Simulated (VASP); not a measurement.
Energy against volume of Ag2O (cuprite). Level of theory: RPBE GGA, VASP's PBE PAW potentials (set 64) (plane waves; VASP). Numerical set-up: 520 eV cut-off, 6×6×6 Γ-centred mesh, first-order Methfessel-Paxton smearing of 0.10 eV, potentials Ag O.

```json
[
 {"V (Å³/atom)": "18.974", "E (eV/atom)": "-3.16055"},
 {"V (Å³/atom)": "19.561", "E (eV/atom)": "-3.16437"},
 {"V (Å³/atom)": "20.147", "E (eV/atom)": "-3.16192"},
 {"V (Å³/atom)": "20.734", "E (eV/atom)": "-3.15429"}
]
```

Fit these four points and predict the energy of the run at 18.387 Å³/atom.

A cubic in V^(−2/3), the third-order Birch-Murnaghan form, passes through the four points with V0 = 19.61 Å³/atom and B0 = 56 GPa, and gives -3.1491 eV/atom there. The run gave -3.1492 eV/atom, -0.1 meV/atom from the fit; all five points give B0 = 56 GPa.

The compound is Ag2O in the cuprite structure. It was relaxed first, which changed the volume by +11 %.
